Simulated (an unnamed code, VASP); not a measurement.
# CO (CO/Mo(110)) in two plane-wave programs, part 2 of 2

Aim: how closely do two programs agree when they are given the same cell, functional and k mesh? The cell is taken from a series of runs on this material, whose earlier steps may have relaxed, scaled, displaced or heated it; both programs get it as it stands.

VASP 6.6.1 and the unnamed code.

So far: The starting structure; the unnamed code: single point, RPBE.

## (3) VASP: single point, RPBE

Level of this step: RPBE, zero-moment start; plane waves and PAW (C, O) (VASP).

The same cell, functional, mesh and smearing now go to VASP, with its own data sets.

Lines of VASP's logs that name or quote its potential files are left out.

Contents of INCAR:

```
SYSTEM = CO
PREC = Accurate
ENCUT = 520
EDIFF = 1E-06
NELM = 200
ISMEAR = -1
SIGMA = 0.1
LREAL = .FALSE.
ALGO = Normal
GGA = RP
NBANDS = 12
ISPIN = 2
MAGMOM = 0 -0
LORBIT = 11
LWAVE = .FALSE.
LCHARG = .FALSE.
ISIF = 2
LDIPOL = .TRUE.
IDIPOL = 3
DIPOL = 0.5 0.5 0.646
LVHAR = .TRUE.
LASPH = .TRUE.
GGA_COMPAT = .FALSE.
NELMDL = -8
KPAR = 4
```

Contents of POSCAR:

```
CO
1.0
    4.4547727214     -3.1500000000      0.0000000000
    4.4547727214      3.1500000000      0.0000000000
    0.0000000000      0.0000000000     27.4993094706
C O
1 1
Direct
    0.0000000000      0.0000000000      0.6242835828
    0.0000000000      0.0000000000      0.6681844268
```

Contents of KPOINTS:

```
Automatic mesh
0
Gamma
6 6 1
0 0 0
```

The projector-augmented-wave data sets are C and O (PBE family, release 64).

Command:

```sh
$ mpirun -np 4 vasp_std
```

Numbers of over 12 decimals in the logs are rounded to 6 here.

Log:

```text
[banner, memory and clock lines left out]
running    4 mpi-ranks, on    1 nodes
 distrk:  each k-point on    1 cores,    4 groups
 distr:  one band on    1 cores,    1 groups

 POSCAR found type information on POSCAR C O
 POSCAR found :  2 types and       2 ions
|                                                                             |
|               ----> ADVICE to this user running VASP <----                  |
|                                                                             |
|     You enforced a specific xc type in the INCAR file but a different       |
|     [... a line on the potential file left out ...]
|     I HOPE YOU KNOW WHAT YOU ARE DOING!                                     |
|                                                                             |

 LDA part: xc-table for (Slater+PW92), standard interpolation
 POSCAR, INCAR and KPOINTS ok, starting setup
 FFT: planning ... GRIDC
 FFT: planning ... GRID_SOFT
 FFT: planning ... GRID
 WAVECAR not read
 entering main loop
       N       E                     dE             d eps       ncg     rms          rms(c)
DAV:   1     0.647715378445E+02    0.64772E+02   -0.26107E+03   824   0.449E+02
DAV:   2    -0.673646090736E+01   -0.71508E+02   -0.65345E+02  1028   0.106E+02
DAV:   3    -0.148452601300E+02   -0.81088E+01   -0.80966E+01  1128   0.482E+01
DAV:   4    -0.149118508665E+02   -0.66591E-01   -0.66520E-01   736   0.407E+00
DAV:   5    -0.149124115481E+02   -0.56068E-03   -0.56068E-03   928   0.345E-01
DAV:   6    -0.149124165822E+02   -0.50341E-05   -0.50335E-05   836   0.207E-02
DAV:   7    -0.149124165925E+02   -0.10286E-07   -0.10216E-07   952   0.126E-03
DAV:   8    -0.149124165925E+02   -0.33651E-10    0.57493E-10   792   0.622E-05    0.640E+00
DAV:   9    -0.144372687473E+02    0.47515E+00   -0.48651E+00   696   0.110E+01    0.375E+00
DAV:  10    -0.143130672524E+02    0.12420E+00   -0.11052E+00   864   0.490E+00    0.193E+00
DAV:  11    -0.142772460821E+02    0.35821E-01   -0.15968E-01   688   0.231E+00    0.399E-01
DAV:  12    -0.142759312347E+02    0.13148E-02   -0.45184E-03   720   0.426E-01    0.157E-01
DAV:  13    -0.142755813348E+02    0.34990E-03   -0.22276E-03   680   0.300E-01    0.313E-02
DAV:  14    -0.142759199805E+02   -0.33865E-03   -0.16200E-04   688   0.894E-02    0.152E-02
DAV:  15    -0.142762393355E+02   -0.31935E-03   -0.89304E-05   672   0.651E-02    0.550E-03
DAV:  16    -0.142764396164E+02   -0.20028E-03   -0.55971E-05   664   0.393E-02    0.286E-03
DAV:  17    -0.142764886949E+02   -0.49078E-04   -0.91109E-06   752   0.127E-02    0.177E-03
DAV:  18    -0.142765162660E+02   -0.27571E-04   -0.45705E-06   688   0.915E-03    0.137E-03
DAV:  19    -0.142765203529E+02   -0.40869E-05   -0.68463E-07   776   0.451E-03    0.965E-04
DAV:  20    -0.142765247225E+02   -0.43696E-05   -0.40139E-07   712   0.345E-03    0.475E-04
DAV:  21    -0.142765254991E+02   -0.77666E-06   -0.13334E-07   776   0.225E-03
   1 F= -.14276525E+02 E0= -.14276525E+02  d E =-.857935E-10  mag=     0.0000
```

Hardware: 4 MPI ranks of Intel Xeon 6975P-C (Granite Rapids), shared host.

OUTCAR, selected parts (step 3):

```text
ion  position               nearest neighbor table
   1  0.000  0.000  0.624-   2 1.21
   2  0.000  0.000  0.668-   1 1.21

  LATTYP: Found a base centered orthorhombic cell.
 ALAT       =     6.3000000000
 B/A-ratio  =     1.4142135623
 C/A-ratio  =     4.3649697572

 Subroutine GETGRP returns: Found  4 space group operations
 (whereof  4 operations were pure point group operations)

The static configuration has the point symmetry C_2v.

 Found     13 irreducible k-points:

   k-points           NKPTS =     13   k-points in BZ     NKDIM =     13   number of bands    NBANDS=     12

   dimension x,y,z NGX =    42 NGY =   42 NGZ =  210
   dimension x,y,z NGXF=    84 NGYF=   84 NGZF=  420

   ENCUT  =  520.0 eV  38.22 Ry    6.18 a.u.  10.14 10.14 51.13*2*pi/ulx,y,z

   NELECT =      10.0000    total number of electrons

 k-points in reciprocal lattice and weights: Automatic mesh
   0.00000000  0.00000000  0.00000000       0.028
   0.16666667  0.00000000  0.00000000       0.111
   0.33333333  0.00000000  0.00000000       0.111
   0.50000000  0.00000000  0.00000000       0.056
   0.16666667  0.16666667  0.00000000       0.056
   0.33333333  0.16666667  0.00000000       0.111
   0.50000000  0.16666667  0.00000000       0.111
  -0.33333333  0.16666667  0.00000000       0.111
  -0.16666667  0.16666667  0.00000000       0.056
   0.33333333  0.33333333  0.00000000       0.056
   0.50000000  0.33333333  0.00000000       0.111
  -0.33333333  0.33333333  0.00000000       0.056
   0.50000000  0.50000000  0.00000000       0.028

 dipolmoment           0.000000      0.000000      0.009853 electrons x Angstroem

 average (electrostatic) potential at core
       1 -62.0015       2 -83.2702

 E-fermi :  -6.6318

 spin component 1
 k-point     1 :       0.0000    0.0000    0.0000
  band No.  band energies     occupation
      1     -28.2835      1.00000
      2     -14.0254      1.00000
      3     -11.0635      1.00000
      4     -11.0590      1.00000
      5      -9.1364      1.00000
      6      -2.5195      0.00000
      7      -2.4924      0.00000
      8      -0.8137      0.00000
      9      -0.0656      0.00000
     10       0.2176      0.00000
    ...

 k-point     2 :       0.1667    0.0000    0.0000
  band No.  band energies     occupation
      1     -28.2835      1.00000
      2     -14.0249      1.00000
      3     -11.0673      1.00000
      4     -11.0608      1.00000
      5      -9.1302      1.00000
      6      -2.5670      0.00000
      7      -2.5041      0.00000
      8      -0.6410      0.00000
      9       0.1002      0.00000
     10       0.3764      0.00000
    ...

 k-point     3 :       0.3333    0.0000    0.0000
  band No.  band energies     occupation
      1     -28.2834      1.00000
      2     -14.0240      1.00000
      3     -11.0776      1.00000
      4     -11.0616      1.00000
      5      -9.1179      1.00000
      6      -2.6666      0.00000
      7      -2.5105      0.00000
      8      -0.1638      0.00000
      9       0.5819      0.00000
     10       0.8507      0.00000
    ...

 k-point     4 :       0.5000    0.0000    0.0000
  band No.  band energies     occupation
      1     -28.2833      1.00000
      2     -14.0235      1.00000
      3     -11.0829      1.00000
      4     -11.0618      1.00000
      5      -9.1118      1.00000
      6      -2.7124      0.00000
      7      -2.5129      0.00000
      8       0.4344      0.00000
      9       0.7389      0.00000
     10       1.2562      0.00000
    ...

 k-point     5 :       0.1667    0.1667    0.0000
  band No.  band energies     occupation
      1     -28.2834      1.00000
      2     -14.0246      1.00000
      3     -11.0662      1.00000
      4     -11.0655      1.00000
      5      -9.1266      1.00000
      6      -2.5563      0.00000
      7      -2.5390      0.00000
      8      -0.5850      0.00000
      9       0.1556      0.00000
     10       0.4293      0.00000
    ...

 k-point     6 :       0.3333    0.1667    0.0000
  band No.  band energies     occupation
      1     -28.2833      1.00000
      2     -14.0237      1.00000
      3     -11.0762      1.00000
      4     -11.0655      1.00000
      5      -9.1155      1.00000
      6      -2.6454      0.00000
      7      -2.5392      0.00000
      8      -0.2141      0.00000
      9       0.5316      0.00000
     10       0.7984      0.00000
    ...

  Total       -0.0411086     -0.0368525     -6.5141215      0.0000000      0.0000000      0.0000000
  in kB       -0.0853405     -0.0765049    -13.5231713      0.0000000      0.0000000      0.0000000
  external PRESSURE =      -4.5616722 kB  Pullay stress =       0.0000000 kB

  energy-cutoff  :      520.00
  volume of cell :      771.77
      direct lattice vectors                 reciprocal lattice vectors
     4.454772721 -3.150000000  0.000000000     0.112239172 -0.158730159  0.000000000
     4.454772721  3.150000000  0.000000000     0.112239172  0.158730159  0.000000000
     0.000000000  0.000000000 27.499309471     0.000000000  0.000000000  0.036364549

 POSITION                                       TOTAL-FORCE (eV/Angst)
 -----------------------------------------------------------------------------------
      0.00000      0.00000     17.16737         0.000000      0.000000      5.363553
      0.00000      0.00000     18.37461        -0.000000      0.000000     -5.363553
 -----------------------------------------------------------------------------------
    total drift:                                0.000000     -0.000000      0.001369

  FREE ENERGIE OF THE ION-ELECTRON SYSTEM (eV)
  ---------------------------------------------------
  free  energy   TOTEN  =       -14.2765254991 eV

  energy  without entropy=      -14.2765254991  energy(sigma->0) =      -14.27652550

 vacuum level on the upper side and lower side of the slab         0.273         0.210

 total charge
# of ion       s       p       d       tot
------------------------------------------
    1        1.034   1.311   0.000   2.344
    2        1.620   3.448   0.000   5.068
--------------------------------------------------
tot          2.654   4.759   0.000   7.413

 magnetization (x)
# of ion       s       p       d       tot
------------------------------------------
    1       -0.000   0.000   0.000   0.000
    2       -0.000  -0.000   0.000  -0.000
--------------------------------------------------
tot         -0.000  -0.000   0.000  -0.000

[... 3 further parts left out ...]
```

## (4) Side by side

Known differences besides the potentials themselves: the cutoff is 420 eV in the unnamed code and 520 eV in VASP; the unnamed code makes its cores anew for this functional, VASP keeps those of its PBE data sets. Total energies have different zeros and are not compared.

Compared:

```
              quantity  unnamed  VASP  difference
gap on the k mesh (eV)   6.387  6.385      +0.002
```

A gap on the mesh is an upper bound, since the band edges may lie between its points. Where the cell holds vacuum, a pressure given here is an average over it and none of the material.

## (5) Outcome

| Item | Value |
| --- | --- |
| difference in gap on the k mesh (single point, RPBE) | 0.0023 eV |

What this shows: The difference in gap on the k mesh is 0.0023 eV (single point, RPBE), within the 0.08 eV picked in this series as the mark of a large difference. How closely two codes agree says nothing of how well the functional describes the real material.

[Lines on the potential files, build, host, timing and source positions are cut from VASP's logs without a mark.]

[Logs are printed without paths, hosts, clocks, repeated set-up lines and the standing remarks that a program may print on its own settings, such as how far it seeks lower states.]

[Hosts, paths, dates, database ids (printed as entryN), source tags and the programs' standing remarks are cut or masked in the printed files.]

[VASP runs that did not converge can be left out without a line of their own.]
